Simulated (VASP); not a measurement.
# SiGe in VASP: a series of runs, part 2 of 2

VASP 6.6.1.

**4. Single point, PBE+D3(BJ)**

This run uses another cell than the first one.

Input file INCAR:

```
PREC = Accurate ; ENCUT = 410
EDIFF = 1E-6 ; ISMEAR = 0
SIGMA = 0.1 ; LREAL = F
LASPH = T ; NELM = 120
ALGO = Normal ; ISIF = 2
LWAVE = F ; LCHARG = F
LDIPOL = T ; IDIPOL = 3
DIPOL = 0.5 0.5 0.500 ; GGA = PE
IVDW = 12 ; NBANDS = 16
GGA_COMPAT = F ; NELMDL = -8
```

Input file KPOINTS:

```
regular mesh
0
Gamma
  12 12 1
```

Input file POSCAR:

```
SiGe
1.0
    3.8250000000      0.0000000000      0.0000000000
   -1.9125000000      3.3125471695      0.0000000000
    0.0000000000      0.0000000000     28.0000000000
Si Ge
1 1
Direct
    0.3333333333      0.6666666667      0.5127500000
    0.6666666667      0.3333333333      0.4872500000
```

Potentials or basis: VASP PAW PBE potentials, release 64 (Si, Ge_d).

Run with:

```console
cat potpaw_PBE.64/Si/POTCAR potpaw_PBE.64/Ge_d/POTCAR > POTCAR
mpirun -np 1 vasp_std > vasp.out
```

OUTCAR:

```text
PREC = Accurate
   ENCUT = 410
   EDIFF = 1E-6
   ISMEAR = 0
   LREAL = F
   LASPH = T
   NELM = 120
   ISIF = 2
   GGA = PE
   IVDW = 12
   NELMDL = -8
 IVDW          = 12

 ion  position               nearest neighbor table
   1  0.333  0.667  0.513-   2 2.32   2 2.32   2 2.32
   2  0.667  0.333  0.487-   1 2.32   1 2.32   1 2.32

  LATTYP: Found a hexagonal cell.
 ALAT       =     3.8250000000
 C/A-ratio  =     7.3202614379

  Lattice vectors:

 A1 = (   3.8250000000,   0.0000000000,   0.0000000000)
 A2 = (  -1.9125000000,   3.3125471695,   0.0000000000)
 A3 = (   0.0000000000,   0.0000000000,  28.0000000000)

Analysis of symmetry for initial positions (statically):
=====================================================================
 Subroutine PRICEL returns:
 Original cell was already a primitive cell.

 Routine SETGRP: Setting up the symmetry group for a
 hexagonal supercell.

 Subroutine GETGRP returns: Found  6 space group operations
 (whereof  6 operations were pure point group operations)
 out of a pool of 24 trial point group operations.

The static configuration has the point symmetry C_3v.

Analysis of symmetry for dynamics (positions and initial velocities):
=====================================================================
 Subroutine PRICEL returns:
 Original cell was already a primitive cell.

 Routine SETGRP: Setting up the symmetry group for a
 hexagonal supercell.

 Subroutine GETGRP returns: Found  6 space group operations
 (whereof  6 operations were pure point group operations)
 out of a pool of 24 trial point group operations.

The dynamic configuration has the point symmetry C_3v.

 Subroutine INISYM returns: Found  6 space group operations
 (whereof  6 operations are pure point group operations),
 and found     1 'primitive' translations

----------------------------------------------------------------------------------------
[... 112 lines left out ...]
   GGA     = PE    functional components
   LHFCALC =     F    Hartree Fock is set to
   AEXX    =    0.0000 exact exchange contribution
   IVDW    =    12    specifies the selected vdW correction
   LEPSILON=     F    determine dielectric tensor
   LRPA    =     F    only Hartree local field effects (RPA)
 non-spin polarized calculation
 Gauss-broadening in eV      SIGMA  =   0.10
  energy-cutoff  :      410.00
  volume of cell :      354.77
 maximum number of plane-waves:      6715
 NGX is ok and might be reduce to    28
   NGX = 13   NGY = 13   NGZ = 93

 dipolmoment           0.000000      0.000000     -0.000553 electrons x Angstroem

 number of electron      18.0000003 magnetization

 dipolmoment           0.000000      0.000000      0.006464 electrons x Angstroem

 Free energy of the ion-electron system (eV)
  ---------------------------------------------------
  ext. energy  EPLUGINS =         0.00000000
  ---------------------------------------------------
  free energy    TOTEN  =        -8.70069418 eV

  energy without entropy =       -8.69913887  energy(sigma->0) =       -8.69991653

 E-fermi :  -3.3547     XC(G=0):  -1.6534

 val. band max:       -3.3636465389   @ k =   0.3333   0.3333   0.0000
 cond. band min:      -3.3456735296   @ k =   0.3333   0.3333   0.0000
 fundamental gap:      0.0179730093
 Fermi energy:        -3.3546518517

 k-point     1 :       0.0000    0.0000    0.0000
  band No.  band energies     occupation
      1     -27.4914      2.00000
      2     -27.4597      2.00000
      3     -27.4597      2.00000
      4     -27.3979      2.00000
      5     -27.3979      2.00000
      6     -14.6292      2.00000
[... 338 lines left out ...]
      3     -27.4618      2.00000
      4     -27.3942      2.00000
      5     -27.3897      2.00000
      6     -11.6341      2.00000
[... 8 lines left out ...]
     15       3.7490      0.00000
     16       4.4624      0.00000

------------------------ aborting loop because EDIFF is reached ----------------------------------------

 vacuum level on the upper side and lower side of the slab       (xc-potential included)         0.035        -0.055

 Edisp (eV)   -0.36150

 E8    (eV) :    -0.1668

  FORCE on cell =-STRESS in cart. coord.  units (eV):
  Direction    XX          YY          ZZ          XY          YZ          ZX
  --------------------------------------------------------------------------------------
  -------------------------------------------------------------------------------------
  Total       1.29157     1.29157    -0.24990    -0.00000     0.00000    -0.00000
  in kB       5.83281     5.83281    -1.12858    -0.00000     0.00000    -0.00000
  external pressure =        3.51 kB  Pullay stress =        0.00 kB

 VOLUME and BASIS-vectors are now :
 -----------------------------------------------------------------------------
  energy-cutoff  :      410.00
  volume of cell :      354.77
      direct lattice vectors                 reciprocal lattice vectors
     3.825000000  0.000000000  0.000000000     0.261437908  0.150941247  0.000000000
    -1.912500000  3.312547170  0.000000000     0.000000000  0.301882494  0.000000000
     0.000000000  0.000000000 28.000000000     0.000000000  0.000000000  0.035714286

 POSITION                                       TOTAL-FORCE (eV/Angst)
 -----------------------------------------------------------------------------------
     -0.00000      2.20836     14.35700         0.000000     -0.000000     -0.270037
      1.91250      1.10418     13.64300        -0.000000      0.000000      0.270037
 -----------------------------------------------------------------------------------
    total drift:                               -0.000001      0.000001      0.000436

  FREE ENERGIE OF THE ION-ELECTRON SYSTEM (eV)
  ---------------------------------------------------
  free  energy   TOTEN  =        -9.0621955117 eV

  energy  without entropy=       -9.0606402077  energy(sigma->0) =       -9.06141786

 vacuum level on the upper side and lower side of the slab         1.190         1.098
```

It took 3.4 min on 1 thread of Intel Xeon 8481C, shared host; peak memory 0.42 GiB.

Results:

| Quantity | Value |
| --- | --- |
| Free energy | -9.0622 eV |
| Largest force | 0.270 eV/Å |
| Band gap on the k mesh | 0.02 eV |
| Dispersion energy per atom | -0.181 eV |

Forces in eV/Å, atoms in the order of the input:
```
Si   0.000  0.000 -0.270
Ge   0.000  0.000  0.270
```

Caveat: semilocal functionals underestimate gaps, and a narrow one can read as zero.

**5. Single point, PBE+D3(BJ)**

This run uses another cell than the first one.

Input file INCAR:

```
PREC     = Accurate       # precision mode
ENCUT    = 410            # plane-wave cutoff, eV
EDIFF    = 1E-6           # SCF threshold, eV
ISMEAR   = 0              # smearing method
SIGMA    = 0.1            # smearing width, eV
LREAL    = F              # projectors in reciprocal space
LASPH    = T              # aspherical terms in the spheres
NELM     = 120            # most SCF steps
ALGO     = Normal         # electronic algorithm
ISIF     = 2              # what is computed and relaxed
LWAVE    = F              # write WAVECAR
LCHARG   = F              # write CHGCAR
LDIPOL   = T            
IDIPOL   = 3            
DIPOL    = 0.5 0.5 0.500
GGA      = PE             # functional
IVDW     = 12             # dispersion correction
NBANDS   = 16             # bands
GGA_COMPAT= F            
NELMDL   = -8
```

KPOINTS is that of step 4.

Input file POSCAR:

```
SiGe
1.0
    3.8250000000      0.0000000000      0.0000000000
   -1.9125000000      3.3125471695      0.0000000000
    0.0000000000      0.0000000000     28.0000000000
Si Ge
1 1
Direct
    0.3333333333      0.6666666667      0.5076607143
    0.6666666667      0.3333333333      0.4923392857
```

Run with:

```console
cat potpaw_PBE.64/Si/POTCAR potpaw_PBE.64/Ge_d/POTCAR > POTCAR
mpirun -np 1 vasp_std > vasp.out
```

Wall time 3.4 min (1 thread of Intel Xeon (Emerald Rapids), shared host); peak memory 0.42 GiB.

It converged, with:

```
Free energy                : -9.0105 eV
Largest force              : 0.468 eV/Å
Band gap on the k mesh     : 0.02 eV
Dispersion energy per atom : -0.181 eV
```

Forces on the atoms (eV/Å):
```
Si   0.000  0.000  0.468
Ge   0.000  0.000 -0.468
```

Levels at points of the mesh, in eV from the valence-band top:
```csv
k point,band 6,band 7,band 8,band 9,band 10,band 11,band 12,band 13
"(0.00, 0.00, 0.00)",-11.93,-3.40,-1.11,-1.11,1.59,2.66,3.44,3.44
"(0.50, 0.00, 0.00)",-9.66,-7.68,-2.73,-1.10,0.72,1.26,5.79,6.51
```

Caveat: semilocal functionals underestimate gaps, and a narrow one can read as zero.

**6. Single point, PBE+D3(BJ)**

This run uses another cell than the first one.

Input file INCAR:

```
SYSTEM = SiGe
ALGO = Normal
DIPOL = 0.5 0.5 0.500
EDIFF = 1E-6
ENCUT = 410
GGA = PE
GGA_COMPAT = .False.
IDIPOL = 3
ISIF = 2
ISMEAR = 0
IVDW = 12
LASPH = .True.
LCHARG = .True.
LDIPOL = .True.
LELF = .True.
LREAL = .False.
LVACPOTAV = .True.
LVHAR = .True.
LWAVE = .False.
NBANDS = 16
NELM = 120
NELMDL = -8
PREC = Accurate
SIGMA = 0.1
```

Input file KPOINTS:

```
k-points
0
Gamma
  12 12 1
  0 0 0
```

Input file POSCAR:

```
SiGe
1.0
    3.9770000000      0.0000000000      0.0000000000
   -1.9885000000      3.4441830309      0.0000000000
    0.0000000000      0.0000000000     28.0000000000
Si Ge
1 1
Direct
    0.3333333333      0.6666666667      0.5076607143
    0.6666666667      0.3333333333      0.4923392857
```

Potentials or basis: VASP PAW PBE potentials, release 64 (Si, Ge_d).

Run with:

```console
cat potpaw_PBE.64/Si/POTCAR potpaw_PBE.64/Ge_d/POTCAR > POTCAR
mpirun -np 1 vasp_std > vasp.out
```

Run time: 4 min. Hardware: 1 thread of Intel Xeon 8481C, shared host; peak memory 0.42 GiB.

It converged, with:

```yaml
Free_energy: -9.0793 eV
Largest_force: 0.252 eV/Å
Band_gap_on_the_k_mesh: 0.01 eV
Dispersion_energy_per_atom: -0.167 eV
Ionisation_potential_of_the_upper_face: 4.57 eV
```

Forces on the atoms (eV/Å):
```
Si   0.000  0.000  0.252
Ge   0.000  0.000 -0.252
```

Levels at points of the mesh, in eV from the valence-band top:
| k point | band 6 | band 7 | band 8 | band 9 | band 10 | band 11 | band 12 | band 13 |
| --- | --- | --- | --- | --- | --- | --- | --- | --- |
| (0.00, 0.00, 0.00) | -11.46 | -3.14 | -1.27 | -1.27 | 0.54 | 2.72 | 3.17 | 3.17 |
| (0.50, 0.00, 0.00) | -9.43 | -7.47 | -2.70 | -1.04 | 0.71 | 1.00 | 5.69 | 6.37 |

Caveat: semilocal functionals underestimate gaps, and a narrow one can read as zero.

**7. Summary**

| cell | gap on the mesh (eV) | largest force (eV/Å) |
| --- | --- | --- |
| a = 4.027, b = 4.027, c = 28.000 Å, angles 90.0, 90.0, 120.0°, 2 atoms, atomic positions A | none | 0.57 |
| a = 3.977, b = 3.977, c = 28.000 Å, angles 90.0, 90.0, 120.0°, 2 atoms, atomic positions B | 0.01 | 0.32 |
| a = 3.825, b = 3.825, c = 28.000 Å, angles 90.0, 90.0, 120.0°, 2 atoms, atomic positions A | 0.02 | 0.27 |
| a = 3.825, b = 3.825, c = 28.000 Å, angles 90.0, 90.0, 120.0°, 2 atoms, atomic positions C | 0.02 | 0.47 |
| a = 3.977, b = 3.977, c = 28.000 Å, angles 90.0, 90.0, 120.0°, 2 atoms, atomic positions C | 0.01 | 0.25 |

Alike in all rows: task single point; level PBE+D3(BJ); potentials or basis VASP PAW PBE potentials, release 64 (Si, Ge_d); no spin polarisation; k mesh 12 × 12 × 1; cutoff (eV) 410; smearing gaussian 0.1 eV.

Caveats: semilocal functionals underestimate gaps, and a narrow one can read as zero (at least some runs).

Total energies depend on the potentials used, so only differences within one code and one set of settings carry meaning.
